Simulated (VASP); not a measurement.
# A slab model of W(110)-c(2x2)-Na, hollow site, part 2 of 3

Aim: model W(110)-c(2x2)-Na, hollow site by a slab and find how far its highest filled level lies below the vacuum.

VASP 6.6.1; LDA; plane waves and PAW (W, Na).

So far. Step 2 (Relaxing the slab): The run ended after 36 ionic steps, 0.416 eV below its first step, once the forces on the free atoms met EDIFFG = -0.03.

## Step 3: Vacuum level and density of states

A static run writes the electrostatic potential without exchange and correlation (LVHAR), which is flat in the vacuum and gives the level to count from. The dipole correction cancels the field that unlike faces would set up across the vacuum.

Input file INCAR:

```
SYSTEM = NaW8
PREC = Normal
ENCUT = 300
EDIFF = 1E-06
NELM = 120
ISMEAR = -1
SIGMA = 0.1
LREAL = .FALSE.
ALGO = Fast
GGA = CA
NBANDS = 46
LASPH = .TRUE.
LORBIT = 11
LWAVE = .TRUE.
LCHARG = .TRUE.
IDIPOL = 3
LDIPOL = .TRUE.
DIPOL = 0.5 0.5 0.471
LVHAR = .TRUE.
LVACPOTAV = .TRUE.
LELF = .TRUE.
NEDOS = 1500
```

Input file POSCAR:

```
NaW8
1.0
    4.4689148571      0.0000000000      0.0000000000
    0.0000000000      3.1600000000      0.0000000000
    0.0000000000      0.0000000000     26.6833161240
W Na
8 1
Direct
    0.9835493267      0.0000000000      0.3257774881
    0.4833259454      0.5000000000      0.3258552520
    0.9828058603      0.5000000000      0.4047707830
    0.4828676237      0.0000000000      0.4049108210
    0.9820678028      0.0000000000      0.4870628925
    0.4820043235      0.5000000000      0.4873710515
    0.9813041132      0.5000000000      0.5663090755
    0.4810829449      0.0000000000      0.5684124240
    0.9809920595      0.0000000000      0.6642664325
```

Input file KPOINTS:

```
Automatic mesh
0
Gamma
6 9 1
0 0 0
```

Input file KPOINTS_OPT:

```
Line mode
14
Line-mode
Reciprocal
  0.00000000   0.00000000   0.00000000 GAMMA
 -0.50000000   0.00000000   0.00000000 X

 -0.50000000   0.00000000   0.00000000 X
 -0.50000000  -0.50000000   0.00000000 S

 -0.50000000  -0.50000000   0.00000000 S
  0.00000000  -0.50000000   0.00000000 Y

  0.00000000  -0.50000000   0.00000000 Y
  0.00000000   0.00000000   0.00000000 GAMMA

  0.00000000   0.00000000   0.00000000 GAMMA
 -0.50000000  -0.50000000   0.00000000 S
```

Potentials, in the order of the species: W and Na (LDA family, release 64).

Launch:

```sh
mpirun -np 4 vasp_std
```

The program printed:

```text
[banner, memory and clock lines left out]
running    4 mpi-ranks, on    1 nodes
 distrk:  each k-point on    4 cores,    1 groups
 distr:  one band on    1 cores,    4 groups

 POSCAR found type information on POSCAR W Na
 POSCAR found :  2 types and       9 ions
 LDA part: xc-table for (Slater(with rela. corr.)+CA(PZ))
 , standard interpolation
|                                                                             |
|           W    W    AA    RRRRR   N    N  II  N    N   GGGG   !!!           |
|           W    W   A  A   R    R  NN   N  II  NN   N  G    G  !!!           |
|           W    W  A    A  R    R  N N  N  II  N N  N  G       !!!           |
|           W WW W  AAAAAA  RRRRR   N  N N  II  N  N N  G  GGG   !            |
|           WW  WW  A    A  R   R   N   NN  II  N   NN  G    G                |
|           W    W  A    A  R    R  N    N  II  N    N   GGGG   !!!           |
|                                                                             |
|     The number of bands has been changed from the values supplied in        |
|     The orbitals not found in the WAVECAR file will be initialized with     |
|     random numbers, which is usually adequate. For correlated               |
|     calculations, however, you should redo the groundstate calculation.     |
|     I found NBANDS = 46. Now, NBANDS = 48.                                  |
|                                                                             |

 POSCAR, INCAR and KPOINTS ok, starting setup
 FFT: planning ... GRIDC
 FFT: planning ... GRID_SOFT
 FFT: planning ... GRID
 WAVECAR not read
 entering main loop
       N       E                     dE             d eps       ncg     rms          rms(c)
DAV:   1     0.144888435746E+03    0.14489E+03   -0.12592E+04  1920   0.510E+02
DAV:   2    -0.931614195828E+02   -0.23805E+03   -0.21065E+03  2616   0.145E+02
DAV:   3    -0.115650686565E+03   -0.22489E+02   -0.21106E+02  2400   0.434E+01
DAV:   4    -0.116443865992E+03   -0.79318E+00   -0.77847E+00  2552   0.915E+00
DAV:   5    -0.116471337481E+03   -0.27471E-01   -0.27433E-01  2728   0.152E+00    0.592E+01
RMM:   6    -0.112903807546E+03    0.35675E+01   -0.66408E+00  2125   0.706E+00    0.276E+01
RMM:   7    -0.322457243659E+03   -0.20955E+03   -0.74973E+01  3473   0.162E+01    0.443E+01
RMM:   8    -0.122158652219E+03    0.20030E+03   -0.44767E+01  3223   0.151E+01    0.177E+01
RMM:   9    -0.109599367262E+03    0.12559E+02   -0.82132E+00  2286   0.707E+00    0.599E+00
RMM:  10    -0.109431949524E+03    0.16742E+00   -0.12426E+00  2387   0.331E+00    0.305E+00
RMM:  11    -0.109395618655E+03    0.36331E-01   -0.21646E-01  2541   0.136E+00    0.226E+00
RMM:  12    -0.109378694078E+03    0.16925E-01   -0.47841E-02  2712   0.576E-01    0.172E+00
RMM:  13    -0.109384543129E+03   -0.58491E-02   -0.26403E-02  2406   0.426E-01    0.111E+00
RMM:  14    -0.109355557626E+03    0.28986E-01   -0.13071E-02  2453   0.317E-01    0.401E-01
RMM:  15    -0.109351320442E+03    0.42372E-02   -0.64138E-03  2574   0.191E-01    0.233E-01
RMM:  16    -0.109351344367E+03   -0.23925E-04   -0.17530E-03  2759   0.106E-01    0.171E-01
RMM:  17    -0.109350629087E+03    0.71528E-03   -0.11751E-03  2529   0.783E-02    0.726E-02
RMM:  18    -0.109351015587E+03   -0.38650E-03   -0.31004E-04  2652   0.459E-02    0.461E-02
RMM:  19    -0.109351121398E+03   -0.10581E-03   -0.16631E-04  2726   0.265E-02    0.358E-02
RMM:  20    -0.109351249479E+03   -0.12808E-03   -0.43663E-05  2760   0.143E-02    0.322E-02
RMM:  21    -0.109351395840E+03   -0.14636E-03   -0.47215E-05  2591   0.122E-02    0.194E-02
RMM:  22    -0.109351460881E+03   -0.65042E-04   -0.27527E-05  2635   0.870E-03    0.137E-02
RMM:  23    -0.109351500878E+03   -0.39997E-04   -0.93602E-06  2384   0.523E-03    0.756E-03
RMM:  24    -0.109351523145E+03   -0.22266E-04   -0.39611E-06  2066   0.310E-03    0.390E-03
RMM:  25    -0.109351534689E+03   -0.11544E-04   -0.20245E-06  1992   0.216E-03    0.310E-03
RMM:  26    -0.109351542142E+03   -0.74537E-05   -0.15782E-06  2004   0.167E-03    0.187E-03
RMM:  27    -0.109351548095E+03   -0.59528E-05   -0.72997E-07  1778   0.132E-03    0.115E-03
RMM:  28    -0.109351553257E+03   -0.51617E-05   -0.65628E-07  1805   0.122E-03    0.844E-04
RMM:  29    -0.109351556927E+03   -0.36702E-05   -0.28710E-07  1487   0.931E-04    0.801E-04
RMM:  30    -0.109351558962E+03   -0.20349E-05   -0.17916E-07  1319   0.767E-04    0.550E-04
RMM:  31    -0.109351559684E+03   -0.72202E-06   -0.58292E-08  1005   0.698E-04
|                                                                             |
|           W    W    AA    RRRRR   N    N  II  N    N   GGGG   !!!           |
|           W    W   A  A   R    R  NN   N  II  NN   N  G    G  !!!           |
|           W    W  A    A  R    R  N N  N  II  N N  N  G       !!!           |
|           W WW W  AAAAAA  RRRRR   N  N N  II  N  N N  G  GGG   !            |
|           WW  WW  A    A  R   R   N   NN  II  N   NN  G    G                |
|           W    W  A    A  R    R  N    N  II  N    N   GGGG   !!!           |
|                                                                             |
|     Did not find any points to average over, which means that no vacuum     |
|     field-free region was found. Please increase the size of  your cell     |
|     in the dimension of the dipole correction to obtain accurate            |
|     workfunction values.                                                    |
|                                                                             |

   1 F= -.10935156E+03 E0= -.10924502E+03  d E =-.213072E+00
 Start KPOINTS_OPT (optional k-point list driver)
k-point batch [1-20\70]
       N       E                     dE             ncg
DAV:   1     0.193203272036E+04   -0.69377E+04     1920
DAV:   2    -0.214402198799E+04   -0.40761E+04     2408
DAV:   3    -0.264173644644E+04   -0.49771E+03     2520
DAV:   4    -0.266629775302E+04   -0.24561E+02     2816
DAV:   5    -0.266705891582E+04   -0.76116E+00     2768
DAV:   6    -0.266708895608E+04   -0.30040E-01     2976
DAV:   7    -0.266708939657E+04   -0.44049E-03     2736
DAV:   8    -0.266708941428E+04   -0.17709E-04     2752
DAV:   9    -0.266708941480E+04   -0.51985E-06     2016
[...]
k-point batch [61-70\70]
       N       E                     dE             ncg
DAV:   1     0.198328163708E+04   -0.89745E+04      960
DAV:   2    -0.141567674309E+03   -0.21248E+04     1360
DAV:   3    -0.368468379355E+03   -0.22690E+03     1200
DAV:   4    -0.376622024753E+03   -0.81536E+01     1336
DAV:   5    -0.376838459699E+03   -0.21643E+00     1288
DAV:   6    -0.376845570811E+03   -0.71111E-02     1392
DAV:   7    -0.376845847972E+03   -0.27716E-03     1400
DAV:   8    -0.376845851469E+03   -0.34960E-05     1240
DAV:   9    -0.376845851632E+03   -0.16393E-06      888
 writing wavefunctions
```

Elapsed: 2.4 min, on 4 MPI ranks of Intel Xeon Platinum 8259CL at 2.50GHz (Skylake/Cascade Lake), shared host; peak memory 0.75 GiB.

From OUTCAR (step 3):

```text
The static configuration has the point symmetry C_1h.

 Found     20 irreducible k-points:

   k-points           NKPTS =     20   k-points in BZ     NKDIM =     20   number of bands    NBANDS=     48

   NELECT =      49.0000    total number of electrons

 dipolmoment           0.000000      0.000000     -0.203095 electrons x Angstroem

 E-fermi :   0.5023

 k-point     1 :       0.0000    0.0000    0.0000
  band No.  band energies     occupation
    ...
     19      -0.8089      2.00000
     20      -0.7104      1.99999
     21      -0.6226      1.99997
     22      -0.2861      1.99925
     23       0.5640      0.70128
     24       1.0246      0.01073
     25       1.0640      0.00725
     26       1.0944      0.00535
     27       1.3710      0.00034
     28       1.5916      0.00004
    ...

 k-point     2 :       0.1667    0.0000    0.0000
  band No.  band energies     occupation
    ...
     20      -0.6885      1.99999
     21      -0.4885      1.99990
     22      -0.4636      1.99987
     23       0.1705      1.93008
     24       0.3148      1.73404
     25       0.7556      0.14715
     26       0.8968      0.03797
     27       1.2441      0.00120
     28       1.2765      0.00087
     29       1.4641      0.00013
    ...

  Total      -10.7640561    -14.0994489     -0.4026724      0.0000000      0.0000000      0.1464650
  in kB      -45.7675401    -59.9492501     -1.7121172      0.0000000      0.0000000      0.6227525
  external PRESSURE =     -35.8096358 kB  Pullay stress =       0.0000000 kB

 POSITION                                       TOTAL-FORCE (eV/Angst)
 -----------------------------------------------------------------------------------
      4.39540      0.00000      8.69282        -0.017485      0.000000     -0.002402
      2.15994      1.58000      8.69490        -0.003939      0.000000     -0.001076
      4.39208      1.58000     10.80063         0.002256      0.000000      0.001868
      2.15789      0.00000     10.80436        -0.002959      0.000000     -0.003510
      4.38878      0.00000     12.99645        -0.003981      0.000000      0.003817
      2.15404      1.58000     13.00468         0.001317      0.000000      0.002925
      4.38536      1.58000     15.11100         0.006815      0.000000     -0.001454
      2.14992      0.00000     15.16713         0.018274      0.000000     -0.000778
      4.38397      0.00000     17.72483        -0.000299      0.000000      0.000609
 -----------------------------------------------------------------------------------
    total drift:                                0.001928      0.000000      0.001431

  FREE ENERGIE OF THE ION-ELECTRON SYSTEM (eV)
  ---------------------------------------------------
  free  energy   TOTEN  =      -109.3515596839 eV

  energy  without entropy=     -109.1384876034  energy(sigma->0) =     -109.24502364

 vacuum level on the upper side and lower side of the slab         2.959         5.561

 total charge
# of ion       s       p       d       tot
------------------------------------------
    1        0.692   0.542   4.184   5.418
    2        0.692   0.542   4.183   5.418
    3        0.697   0.718   4.339   5.754
    4        0.696   0.719   4.336   5.751
    5        0.694   0.710   4.338   5.742
    6        0.689   0.709   4.318   5.716
    7        0.692   0.583   4.221   5.497
    8        0.680   0.553   4.155   5.388
    9        0.113   0.039   0.000   0.152
--------------------------------------------------
tot          5.646   5.116  34.073  44.835

[... 6 parts as in an earlier step ...]

[... 6 further parts left out ...]
```

Numbers from this step:

```yaml
electronic_cycles: 31
free_energy_toten: -109.3516 eV
fermi_energy: 0.5023 eV
dos_at_the_fermi_level: 6.417 states/eV/cell
dipole_moment: 0, 0, -0.2031 e·Å
vacuum_levels: 2.959, 5.561 eV
work_functions_of_the_upper_and_lower_face: 2.457, 5.059 eV
```

The electronic bands at the labelled points (eV, zero at the Fermi level; # counts the bands kept):

```csv
point,#21,#22,#23,#24,#25,#26,#27,#28
Γ,-1.12,-0.79,0.06,0.52,0.56,0.59,0.87,1.09
0.46 of the way,-1.05,-0.73,-0.71,-0.52,0.05,0.26,0.30,0.45
X,-1.00,-0.99,-0.81,-0.78,-0.38,-0.30,0.03,0.07
0.46 of the way,-1.87,-1.79,-1.58,-1.58,0.09,0.34,0.88,0.88
S,0.44,0.58,0.65,0.72,1.71,1.81,1.83,1.84
0.54 of the way,-0.89,-0.69,-0.27,-0.22,0.29,0.47,0.75,0.85
Y,-1.40,-1.33,-1.17,-1.01,-0.84,-0.71,0.73,0.77
0.46 of the way,-1.41,-1.01,-0.73,-0.12,0.18,0.21,0.26,0.58
Γ,-1.12,-0.79,0.06,0.52,0.56,0.59,0.87,1.09
0.54 of the way,-1.49,-1.32,-1.20,-0.98,-0.08,0.10,0.63,0.97
S,0.44,0.58,0.65,0.72,1.71,1.81,1.83,1.84
```

Of the projections kept (W, Na), the largest for each band there; the rest of the weight can lie on other orbitals:

```csv
point,#21,#22,#23,#24,#25,#26,#27,#28
Γ,W 1.00,W 0.98,W 0.93,W 1.00,W 1.00,W 0.99,W 0.98,W 1.00
X,W 1.00,W 1.00,W 1.00,W 1.00,W 1.00,W 0.99,W 1.00,W 0.99
S,W 0.96,W 1.00,W 0.99,W 1.00,W 0.97,W 1.00,W 1.00,W 1.00
Y,W 1.00,W 1.00,W 1.00,W 1.00,W 1.00,W 1.00,W 1.00,W 1.00
Γ,W 1.00,W 0.98,W 0.93,W 1.00,W 1.00,W 0.99,W 0.98,W 1.00
S,W 0.96,W 1.00,W 0.99,W 1.00,W 0.97,W 1.00,W 1.00,W 1.00
```

The density of states has structure finer than the step of the table below, so its rows give means over 0.5 eV, whole bins alone (the curve runs from -10.2 to 7.29 eV). Peaks (eV: height): total -4.86: 8.42, -2.58: 11.0, 1.86: 11.3, 3.08: 13.4; W s -7.84: 0.680, -5.85: 1.97, -4.98: 1.66; W p -4.86: 0.752, -1.71: 1.30, -0.95: 1.04, 0.28: 0.977; W d -4.86: 5.52, -3.40: 9.62, 3.08: 11.0.

Means over bins of 0.058 eV. Table of density of states by energy, zero at the Fermi level; means over each step; values in states/eV/cell:

```csv
energy (eV),total,W s,W p,W d
-9.5,0.0355,0.0305,9.0e-4,8.7e-5
-9.0,0.328,0.276,0.0145,0.00152
-8.5,0.340,0.279,0.0212,0.00348
-8.0,0.639,0.489,0.0634,0.0210
-7.5,0.688,0.502,0.0702,0.0402
-7.0,1.10,0.731,0.142,0.113
-6.5,1.80,1.01,0.220,0.406
-6.0,4.63,1.69,0.362,2.32
-5.5,4.86,1.28,0.409,2.87
-5.0,7.28,1.52,0.645,4.63
-4.5,7.34,1.14,0.666,5.08
-4.0,5.19,0.436,0.495,3.97
-3.5,9.17,0.168,0.697,8.03
-3.0,9.57,0.172,0.799,8.09
-2.5,10.5,0.279,1.14,8.16
-2.0,10.1,0.280,1.21,7.56
-1.5,8.89,0.276,1.13,6.48
-1.0,6.88,0.237,0.939,4.71
-0.5,5.57,0.172,0.764,3.63
0.0,6.50,0.169,0.781,4.16
0.5,7.68,0.176,0.915,4.95
1.0,8.07,0.139,0.574,5.81
1.5,9.65,0.165,0.531,7.35
2.0,10.4,0.168,0.487,8.20
2.5,11.2,0.125,0.326,8.93
3.0,12.4,0.218,0.307,10.2
3.5,9.90,0.253,0.469,7.43
4.0,7.56,0.250,0.538,4.97
4.5,5.42,0.154,0.481,3.12
5.0,3.56,0.117,0.312,1.70
5.5,1.77,0.0701,0.233,0.786
6.0,2.11,0.0762,0.308,0.810
6.5,0.628,0.0148,0.0786,0.372
7.0,0.00949,1.1e-4,9.3e-4,0.00642
```

Zero at the Fermi level. The planar average of the electrostatic potential by height:

```csv
height (Å),planar average of the electrostatic potential (eV)
0.0,5.06
0.5,5.06
1.0,5.06
1.5,5.06
2.0,5.06
2.5,5.06
3.0,5.06
3.5,5.06
4.0,5.06
4.5,5.06
5.0,5.05
5.5,5.03
6.0,4.96
6.5,4.70
7.0,3.85
7.5,1.03
8.0,-5.73
8.5,-11.5
9.0,-10.9
9.5,-5.19
10.0,-5.31
10.5,-11.3
11.0,-12.2
11.5,-6.43
12.0,-3.35
12.5,-9.02
13.0,-12.8
13.5,-9.04
14.0,-3.59
14.5,-6.99
15.0,-11.9
15.5,-10.1
16.0,-3.22
16.5,1.63
17.0,1.29
17.5,-2.20
18.0,-2.62
18.5,0.120
19.0,1.33
19.5,1.90
20.0,2.19
20.5,2.33
21.0,2.40
21.5,2.43
22.0,2.45
22.5,2.45
23.0,2.46
23.5,2.46
24.0,2.46
24.5,2.46
25.0,2.46
25.5,2.49
26.0,4.19
26.5,5.06
```

Density of states in the PAW spheres, an atom over height of the layer and energy from the Fermi level.

Values in states/eV, 22 rows by 6 columns, each cell a mean:
```
0.92 0.55 0.55 0.83 0.91 0.07
0.78 0.44 0.45 0.92 0.87 0.07
0.76 0.30 0.35 0.81 0.81 0.05
1.00 0.39 0.46 0.84 0.89 0.04
0.97 0.54 0.59 0.92 0.95 0.03
1.39 0.79 0.83 1.12 1.16 0.04
1.24 0.97 1.01 1.29 1.33 0.05
1.13 1.09 1.09 1.38 1.33 0.06
1.15 1.14 1.13 1.32 1.26 0.04
0.92 1.37 1.36 1.02 0.97 0.02
0.77 1.46 1.40 0.81 0.77 0.01
0.54 0.74 0.71 0.55 0.52 0.00
0.72 0.80 0.79 0.74 0.72 0.00
0.85 1.00 0.98 0.83 0.81 0.00
0.66 0.99 0.94 0.63 0.59 0.00
0.37 0.77 0.76 0.36 0.34 0.00
0.40 0.88 0.84 0.39 0.36 0.00
0.22 0.44 0.42 0.22 0.21 0.00
0.13 0.24 0.23 0.13 0.13 0.00
0.08 0.16 0.16 0.08 0.08 0.00
0.06 0.09 0.09 0.07 0.06 0.00
0.05 0.13 0.13 0.05 0.05 0.00
```
Columns: height of the layer (Å) from 8.7 to 17.7 (not evenly spaced); rows upwards: energy from the Fermi level (eV) from -7.9 to 0.5.

Electrostatic potential energy in the ca plane at fractional y = 0.000, with atoms of W and Na within 0.2 Å of it. With pseudopotentials it is smooth inside the atoms' cores, unlike the true potential.

Ten even steps from '0' (-31 eV) to '9' (3 eV), each cell a mean:
```
00147999985100148999999830016899999999999999
21368999986311368999999963258999999999999999
55689888898655689888999998789999999999999999
88898645689988898655689999999999999999999999
99986311368999986311358999999999999999999999
99985100148999985100147999999999999999999999
99985100148999985100148999999999999999999999
99986311368999996321368999999999999999999999
88898655689888898655689999999999999999999999
55679888898655689988999987788999999999999999
11258999986311368999999962248999999999999999
00147999985100148999999830016899999999999999
```
Columns run along c (16.0 Å, from fractional 0.32 to 0.92 of the cell; values clipped at the 3rd and 97th percentile), rows up along a (4.5 Å). Atoms in or near the plane, at fractional coordinates: W at (0.33, 0.98), W at (0.40, 0.48), W at (0.49, 0.98), W at (0.57, 0.48), Na at (0.66, 0.98).

ELF in the ca plane at fractional y = 0.000, with atoms of W and Na within 0.2 Å of it. It is the smooth field of the valence electrons, not physical close to the nuclei.

Ten even steps from '0' (0.00) to '9' (0.56), each cell a mean:
```
00015987875100026888888620002687542100000000
10025888985100025889999841013676532100000000
44346766776434346667889864235665421100000000
87775323347877776323335665555554321000000000
99885100025898885100012445554443211000000000
87885100025887886100012334444332210000011000
88885100025887885100012334444332210000000000
99885100125998885200113455555443211000000040
87666334347776676334445665555654321000000000
33236777786333236778899863235665431100000000
00025888985100025899999840013676532100000000
00016987875100026888888610002687642100000000
```
Columns run along c (16.0 Å, from fractional 0.32 to 0.92 of the cell), rows up along a (4.5 Å). Atoms in or near the plane, at fractional coordinates: W at (0.33, 0.98), W at (0.40, 0.48), W at (0.49, 0.98), W at (0.57, 0.48), Na at (0.66, 0.98).

Valence density in the ca plane at fractional y = 0.000, with atoms of W and Na within 0.2 Å of it. It is the smooth field of the valence electrons, not physical close to the nuclei.

Ten even steps from '0' (0.00 e/Å³) to '9' (0.81 e/Å³), each cell a mean:
```
98654333345788764333211000000000000000000000
67544333334567543333221000000000000000000000
55433333333455433344321000000000000000000000
33333455433333333455421000000000000000000000
33334577543333334577531000000000000000000000
23345789754333345689851000000000000000000000
23345688754333345689841000000000000000000000
33334577543333334567531000000000000000000000
34333455433333333455421000000000000000000000
55433333333455433333321000000000000000000000
67544333334577543333221000000000000000000000
98654333345799764333211000000000000000000000
```
Columns run along c (16.0 Å, from fractional 0.32 to 0.92 of the cell), rows up along a (4.5 Å). Atoms in or near the plane, at fractional coordinates: W at (0.33, 0.98), W at (0.40, 0.48), W at (0.49, 0.98), W at (0.57, 0.48), Na at (0.66, 0.98).

The density of states holds every band computed, so its fall toward the upper end of the range is no gap.

The map of layer states is cut here 0.5 eV above the Fermi level, so it leaves out the states above that.

The vacuum level lies 2.46 eV above the Fermi level at the upper face; the two faces differ by 2.60 eV, the step that the slab's dipole of -0.203 e·Å makes.

VASP counts the dipole in electrons times Å, so a positive number points the physical dipole along −c.

The program found no field-free point at its default tolerance, but its printed level agrees with the flat part of the planar average.

On this mesh the fine structure of the density of states is sampling noise, and high empty states may be cut by the number of bands.

(Continued in part 3 of 3.)

[Lines on the potential files, build, host, timing and source positions are cut from VASP's logs without a mark.]

[Logs are printed without paths, hosts, clocks, repeated set-up lines and the standing remarks that a program may print on its own settings, such as how far it seeks lower states.]

[Hosts, paths, dates, database ids (printed as entryN), source tags and the programs' standing remarks are cut or masked in the printed files.]

[In band tables of VASP the shares of atoms and orbitals are scaled to a sum of 1 inside the atoms' spheres.]

[Runs that stopped without an error message from VASP are left out.]
